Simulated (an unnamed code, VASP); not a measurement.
# Cross-check of TiSi2P4 (TiSi2P4 monolayer) between VASP and the unnamed code

One calculation is typed for both programs; each brings its own data sets. How far apart do they land? Of the first pair: The structure shown is the start of the unnamed-code relaxation below; VASP solves that cell, so the two are compared at the walk's first step.

Method: plane waves, with VASP 6.6.1 beside it; PBE with D3(BJ), in the unnamed code.

## (1) The starting structure

The cell holds 7 atoms: 4 P, 2 Si and 1 Ti. Its edges and angles: a = 3.480 Å, b = 3.480 Å, c = 47.951 Å, α = 90.0°, β = 90.0°, γ = 120.0°. Vacuum lies along c.

Structure file:

```cif
data_structure
_symmetry_space_group_name_H-M 'P 1'
_symmetry_Int_Tables_number 1
_cell_length_a 3.4800
_cell_length_b 3.4800
_cell_length_c 47.9505
_cell_angle_alpha 90.000
_cell_angle_beta 90.000
_cell_angle_gamma 120.000
_cell_volume 502.90
loop_
_atom_site_label
_atom_site_type_symbol
_atom_site_fract_x
_atom_site_fract_y
_atom_site_fract_z
_atom_site_occupancy
P1 P 0.00000 0.00000 0.41188 1
P2 P 0.33333 0.66667 0.46933 1
P3 P 0.33333 0.66667 0.53067 1
P4 P 0.00000 0.00000 0.58812 1
Si5 Si 0.33333 0.66667 0.42532 1
Si6 Si 0.33333 0.66667 0.57468 1
Ti7 Ti 0.00000 0.00000 0.50000 1
```

## (2) the unnamed code: relaxation, PBE with D3(BJ)

The unnamed code runs on its default PAW (the set named soft_2) files.

The two programs are compared at the cell with which this relaxation starts, whose forces are those of its first step.

Input file input.yaml:

```yaml
crystal:
  lattice:
    - [3.48, 0.0, 0.0]
    - [-1.74, 3.0137684052, 0.0]
    - [0.0, 0.0, 47.9505076789]
  atoms:
    - { symbol: P, position: [0.0, 0.0, 0.4118830218] }
    - { symbol: Si, position: [0.3333333333, 0.6666666667, 0.4253226655] }
    - { symbol: P, position: [0.3333333333, 0.6666666667, 0.4693263706] }
    - { symbol: Ti, position: [0.0, 0.0, 0.5] }
    - { symbol: P, position: [0.3333333333, 0.6666666667, 0.5306736294] }
    - { symbol: Si, position: [0.3333333333, 0.6666666667, 0.5746773345] }
    - { symbol: P, position: [0.0, 0.0, 0.5881169782] }
  periodic: [true, true, false]
kpoints:
  mp_grid: { grid: [12, 12, 1] }
hamiltonian:
  xc: pbe
  dispersion: d3bj
scf:
  occupations: { method: fermi_dirac, width: 0.05 }
  convergence: { dr2_threshold: 1.0e-09 }
relax:
  f_tol: 0.004
  max_steps: 90
  cell: {}
output:
  write_potential: true
  write_density: true
  volumetric_format: npy
```

Run with:

```sh
$ dft run input.yaml --threads 2 --pin off --max-ram 3072MiB --backend cpu --events-out ev --progress --plain --runs-dir out
```

Numbers of over 12 decimals in the logs are rounded to 6 here.

Log:

```text
Warning: relax.cell: scf.convergence.dr2_threshold = 1e-9 eV is looser than the 2.05627596295e-10 eV advised for a relaxation that steers and ends on the stress (1e-10 eV for each atom of the cell: 7, times the square of relax.cell.stress_2d_tol = 0.05 N/m over 18.5 Å (the atoms' height at the walk's start and 5 Å past either face), 2.710e-2 GPa, over a crystal's default 0.05). What an SCF threshold leaves in a stress goes as its square root, and in the free energy as the threshold itself, and one threshold admits the most on a small cell: [figures from the program's tests cut] Set scf.convergence.dr2_threshold to 2.05627596295e-10 eV or tighter. [rest of the remark cut]
Engine: dft, aarch64-unknown-linux-gnu
Pseudopotentials: kind: paw
Pseudopotential: P, paw, valence charge 5, recommended cutoff 420 eV (normal), P.paw
Pseudopotential: Si, paw, valence charge 4, recommended cutoff 420 eV (normal), Si.paw
Pseudopotential: Ti, paw, valence charge 12, recommended cutoff 420 eV (normal), Ti.paw
Functional definition: PBE
  parameter kappa = 0.804
  parameter beta = 0.066725
  exchange = pbe_x(kappa = kappa, mu = beta*pi^2/3)
  correlation = pbe_c(beta = beta)
Crystal: 7 atoms, lattice volume = 502.901 Å³
Basis set: ecut = 420 eV, 9815 PW (Γ), exchange–correlation on 48×48×648 points (8 copies of the dense FFT grid, shifted against one another)
Bands: 27, of which v1, the nominal top of the filled ones, is band 20 counted from 1 (19 counted from 0)
Symmetry: 12 space group operations
Space group: P-6m2 (ITA 187), of the structure as read, at distance tolerance 8.0e-5 Å
k-points: 19 of 144 (time reversal used)
Non-local potential: P, projectors of the file, l = 0: 2, l = 1: 2, l = 2: 2
Non-local potential: Si, projectors of the file, l = 0: 2, l = 1: 2, l = 2: 2
Non-local potential: Ti, projectors of the file, l = 0: 3, l = 1: 2, l = 2: 3, l = 3: 1
PAW form: soft (Blöchl's): semilocal exchange-correlation on the pseudo side does not see the compensation charge
PAW one-centre angular grid: P, 110 points (default); XC on 64 Gauss nodes
PAW one-centre angular grid: Si, 110 points (default); XC on 64 Gauss nodes
PAW one-centre angular grid: Ti, 590 points (default); XC on 64 Gauss nodes
Initial density: superposition of atomic densities (neutral atoms: chi_scale 0, normalization atom), corrected by the library's trained network
Initial wavefunctions: pseudopotential atomic-orbital guess
Functional: x = pbe(κ = 0.804, μ = 0.219515), c = pbe(β = 0.066725)
SCF iter   1: F=—  HF=-6797.104490 eV  |F-HF|=—  |Δ(HF+E_count)|=         —  Δρ=3.36e-3  dr2=8.64e-2  ethr=1.77e-3  ⟨swp⟩=15.5  Hψ=4688  notcnv=0  defer=1
preconditioner: auto → LDOS  [metal: Δε(μ)=0.110 eV  Ē_g=7.830 eV  σ=0.050 eV  W_gap=0.43  n_scr=26 (ndim 8)  ℏωp=9.4 eV  f_vac=0.733  D(μ)=0.85/eV (n_scr^D=8)  β→1.0]
SCF iter   2: F=—  HF=-6797.128343 eV  |F-HF|=—  |Δ(HF+E_count)|=   2.39e-2  Δρ=2.52e-3  dr2=3.53e-1  ethr=2.16e-4  ⟨swp⟩=4.9  Hψ=1386  notcnv=0  defer=17  recentre
SCF iter   3: F=—  HF=-6797.098337 eV  |F-HF|=—  |Δ(HF+E_count)|=   3.00e-2  Δρ=1.44e-3  dr2=1.95e-2  ethr=2.16e-4  ⟨swp⟩=4.1  Hψ=978  notcnv=0  defer=17
SCF iter   4: F=—  HF=-6797.097862 eV  |F-HF|=—  |Δ(HF+E_count)|=   4.75e-4  Δρ=2.91e-4  dr2=8.23e-4  ethr=4.89e-5  ⟨swp⟩=2.1  Hψ=878  notcnv=0  defer=17
SCF iter   5: F=—  HF=-6797.097757 eV  |F-HF|=—  |Δ(HF+E_count)|=   1.05e-4  Δρ=5.65e-5  dr2=3.25e-5  ethr=2.06e-6  ⟨swp⟩=3.3  Hψ=1062  notcnv=0  defer=17
SCF iter   6: F=—  HF=-6797.097898 eV  |F-HF|=—  |Δ(HF+E_count)|=   1.42e-4  Δρ=3.08e-5  dr2=1.22e-5  ethr=8.11e-8  ⟨swp⟩=3.5  Hψ=1125  notcnv=0  defer=17
SCF iter   7: F=—  HF=-6797.097907 eV  |F-HF|=—  |Δ(HF+E_count)|=   8.67e-6  Δρ=1.11e-5  dr2=8.01e-7  ethr=3.06e-8  ⟨swp⟩=2.3  Hψ=780  notcnv=0  defer=17
SCF iter   8: F=—  HF=-6797.098005 eV  |F-HF|=—  |Δ(HF+E_count)|=   9.80e-5  Δρ=3.79e-6  dr2=1.03e-7  ethr=2.00e-9  ⟨swp⟩=3.4  Hψ=1060  notcnv=0  defer=17
SCF iter   9: F=—  HF=-6797.098005 eV  |F-HF|=—  |Δ(HF+E_count)|=   2.95e-7  Δρ=1.16e-6  dr2=7.33e-9  ethr=2.57e-10  ⟨swp⟩=3.4  Hψ=1077  notcnv=0  defer=17
SCF iter  10: F=-6797.098005 eV  HF=-6797.098005 eV  |F-HF|=2.59e-9  |Δ(HF+E_count)|=   5.05e-8  Δρ=2.48e-7  dr2=2.60e-10  ethr=2.50e-12  ⟨swp⟩=13.3  Hψ=4567  notcnv=0
SCF 1 converged in 10 iterations: F = -6797.098005 eV  dr2 = 2.60e-10
[...]
SCF iter   6: F=—  HF=-6798.835713 eV  |F-HF|=—  |Δ(HF+E_count)|=   4.73e-8  Δρ=6.93e-7  dr2=4.20e-9  ethr=1.76e-10  ⟨swp⟩=3.4  Hψ=1048  notcnv=0
SCF iter   7: F=-6798.835713 eV  HF=-6798.835713 eV  |F-HF|=5.05e-9  |Δ(HF+E_count)|=   1.24e-8  Δρ=2.13e-7  dr2=2.84e-10  ethr=2.50e-12  ⟨swp⟩=11.7  Hψ=4107  notcnv=0
SCF 6 converged in 7 iterations: F = -6798.835713 eV  dr2 = 2.84e-10
relax step   6: F+E_penalty+E_count = -6798.83571269 eV  Δ(F+E_penalty+E_count) = -6.385e-5 eV  max|allowed force component| = 1.197e-3 eV/Å  Δτ_max = 0.0018 Å  P = +0.028 N/m  Ω = 509.932 Å³  energy of the carried Pulay correction = -2.544e-4 eV  fix = [c, alpha, beta]  reactions: c +0.000 N/m  (7 SCF iters, accepted)
Initial wavefunctions: pseudopotential atomic-orbital guess (no wavefunctions were taken with the density)
iter 1 solved again at ethr=7.93e-7 eV; its pass at ethr=3.10e-3 eV (dr2=3.17e-4 eV) is discarded
SCF iter   1: F=—  HF=-6798.835422 eV  |F-HF|=—  |Δ(HF+E_count)|=         —  Δρ=2.50e-5  dr2=1.34e-7  ethr=7.93e-7  ⟨swp⟩=5.2  Hψ=6263  notcnv=0
eigensolver tolerance schedule: the retry pair's looser diagonalisation over-reported the residual by 2361.70 of it (diagonalisation noise at 1.53 of the residual, at the tolerance the schedule requests for it); recorded, not acted on — ethr = c·dr2/N_el stays at c = 1.0e-1
preconditioner: auto → LDOS  [metal: Δε(μ)=0.089 eV  Ē_g=7.478 eV  σ=0.050 eV  W_gap=0.36  n_scr=26 (ndim 8)  ℏωp=9.3 eV  f_vac=0.718  D(μ)=0.96/eV (n_scr^D=8)  β→1.0]
SCF iter   2: F=—  HF=-6798.835974 eV  |F-HF|=—  |Δ(HF+E_count)|=   5.52e-4  Δρ=4.54e-6  dr2=2.65e-7  ethr=3.36e-10  ⟨swp⟩=5.5  Hψ=1897  notcnv=0
SCF iter   3: F=—  HF=-6798.835974 eV  |F-HF|=—  |Δ(HF+E_count)|=   4.58e-8  Δρ=1.92e-6  dr2=1.13e-7  ethr=3.36e-10  ⟨swp⟩=2.5  Hψ=889  notcnv=0
SCF iter   4: F=—  HF=-6798.835973 eV  |F-HF|=—  |Δ(HF+E_count)|=   1.13e-6  Δρ=8.41e-7  dr2=1.37e-8  ethr=2.83e-10  ⟨swp⟩=3.1  Hψ=892  notcnv=0
SCF iter   5: F=—  HF=-6798.835974 eV  |F-HF|=—  |Δ(HF+E_count)|=   9.01e-7  Δρ=2.91e-7  dr2=1.34e-9  ethr=3.44e-11  ⟨swp⟩=2.6  Hψ=837  notcnv=0
SCF iter   6: F=-6798.835974 eV  HF=-6798.835974 eV  |F-HF|=4.16e-8  |Δ(HF+E_count)|=   1.69e-7  Δρ=1.32e-7  dr2=1.20e-10  ethr=2.50e-12  ⟨swp⟩=14.5  Hψ=4490  notcnv=0
SCF 7 converged in 6 iterations: F = -6798.835974 eV  dr2 = 1.20e-10
relax step   7: F+E_penalty+E_count = -6798.83597441 eV  Δ(F+E_penalty+E_count) = -2.617e-4 eV  max|allowed force component| = 1.240e-3 eV/Å  Δτ_max = 0.0000 Å  P = +0.031 N/m  Ω = 509.932 Å³  fix = [c, alpha, beta]  reactions: c +0.000 N/m  stress off target by 3.14e-2 N/m on what of the cell is left free  SCF on the basis re-selected at this cell (its energy is not comparable with the rows above)  (6 SCF iters)
basis re-selected at this cell: Δ(F+E_penalty+E_count) = -2.617e-4 eV, ΔP = +0.003 N/m vs the last step (what re-selecting the basis moved, of the pressure what is left beyond the Pulay correction that the steps carried, after the strain that the cell walked since its last selection, with what the two solves' SCF thresholds leave and, on support functions, any second-order correction that the steps lacked; it is no m [...]
WARN: The input density's exchange-correlation potential varies sharply where the density is thin. Do not read a vacuum level from v_tot or v_xc, or from such a field of the output density. On a cell that repeats whose density bears no net charge and no dipole along the vacuum's axis use v_es (v_loc + v_h of the components); under efield.dipole_correction with no amplitude use v_es + v_field, which holds any external [...]
SCF converged after 6 iterations
Free energy (F): -6798.835974 eV
Harris-Foulkes:  -6798.835974 eV  (|F-HF|=4.16e-8)
Internal energy: -6798.827957 eV  (E = F + TS)
E sigma→0 (E₀):  -6798.831966 eV
Entropy (-TS):   -0.008017 eV (-1.145 meV/atom)
Fermi energy:    -5.555980 eV
--- Per-component energies (eV) ---
  E_band       = -692.841273
  E_kinetic    = 638.601533
  E_local      = -118104.233848  (includes V_loc(G=0)·N_el)
  E_nonlocal   = 194.909508
  E_hartree    = 58622.230206
  E_xc         = -455.782792
  E_vxc        = -460.995395  (∫ρ·V_xc dr)
  E_paw        = -4350.440116  (= ΣΔE_a)
  E_vpaw       = -205.582506  (= ΣTr[D̂ρ^β])
  E_aug_tail   = 0.000142  (compensation charges beyond the density's cutoff)
  E_ewald      = 56658.266028
  E_disp       = -2.378617  (pairwise vdW)
  E_smearing   = -0.008017  (= −TS)
  E_closure    = 0.000000  (closes the sum)
  Σ components = -6798.835974   (vs F -6798.835974, Δ=0.00e0)
--- Forces (eV/Å), atoms counted from 1 ---
  atom   1  P     -0.00000000    -0.00000000     0.00123960
  atom   2  Si    -0.00000000     0.00000000     0.00021193
  atom   3  P      0.00000000    -0.00000000    -0.00086669
  atom   4  Ti     0.00000000    -0.00000000     0.00000000
  atom   5  P      0.00000000    -0.00000000     0.00086669
  atom   6  Si    -0.00000000     0.00000000    -0.00021193
  atom   7  P     -0.00000000    -0.00000000    -0.00123960
  max |Σ_I F_I| component: 4.90e-16 eV/Å
--- 2D stress c σ (N/m, compression-positive) ---
        0.031368       0.000000       0.000000
        0.000000       0.031368       0.000000
        0.000000       0.000000       0.000000
  P = ½ c Tr σ = 0.0314 N/m
--- Band table (eV; the first three rows and the last of 19) ---
  k-point 0: bands = [... 16 lower, -6.3658, -6.3401, -5.5316, -5.5316, -4.7461, -2.7346, -2.7346, -2.5427, ... 3 higher]
  k-point 1: bands = [... 16 lower, -6.4812, -6.3525, -5.6794, -5.6443, -4.7264, -2.9176, -2.7790, -2.5603, ... 3 higher]
  k-point 2: bands = [... 16 lower, -6.4963, -6.4918, -6.1023, -5.9192, -4.8344, -3.1956, -3.1922, -2.5505, ... 3 higher]
  k-point 18: bands = [... 16 lower, -8.0508, -8.0492, -6.8010, -6.1476, -4.4869, -3.7283, -3.5434, -3.4268, ... 3 higher]
  the weakly bound empty levels are not read free of the cell's end (no_gap_told)
--- Relaxed structure (6 steps of the walk, 6 accepted, 1 SCFs on fresh bases) ---
  F+E_penalty+E_count = -6798.83597441 eV   max|allowed force component| = 1.240e-3 eV/Å   (the final SCF, on the basis selected at the relaxed cell)
  cell:  # Å, volume = 509.9320 Å³
    - [3.504243, 0.0, 0.0]
    - [-1.752121, 3.034763, 0.0]
    - [0.0, 0.0, 47.9505076789]
  atoms:
    - { symbol: P, position: [1.0573552618554981e-17, -5.135725556199063e-17, 0.402636] }
    - { symbol: Si, position: [0.333333, 0.666667, 0.423714] }
    - { symbol: P, position: [0.333333, 0.666667, 0.470327] }
    - { symbol: Ti, position: [1.0573552618555e-17, -5.135725556199063e-17, 0.500000] }
    - { symbol: P, position: [0.333333, 0.666667, 0.529673] }
    - { symbol: Si, position: [0.333333, 0.666667, 0.576286] }
    - { symbol: P, position: [1.0573552618554981e-17, -5.135725556199063e-17, 0.597364] }
```

Elapsed: 1.9 min, on 2 threads of Arm Neoverse V1, shared host; peak memory 0.73 GiB.

[end of part 1 of 2]

[Lines on the potential files, build, host, timing and source positions are cut from VASP's logs without a mark.]

[Logs are printed without paths, hosts, clocks, repeated set-up lines and the standing remarks that a program may print on its own settings, such as how far it seeks lower states.]

[Hosts, paths, dates, database ids (printed as entryN), source tags and the programs' standing remarks are cut or masked in the printed files.]

[VASP runs that did not converge can be left out without a line of their own.]
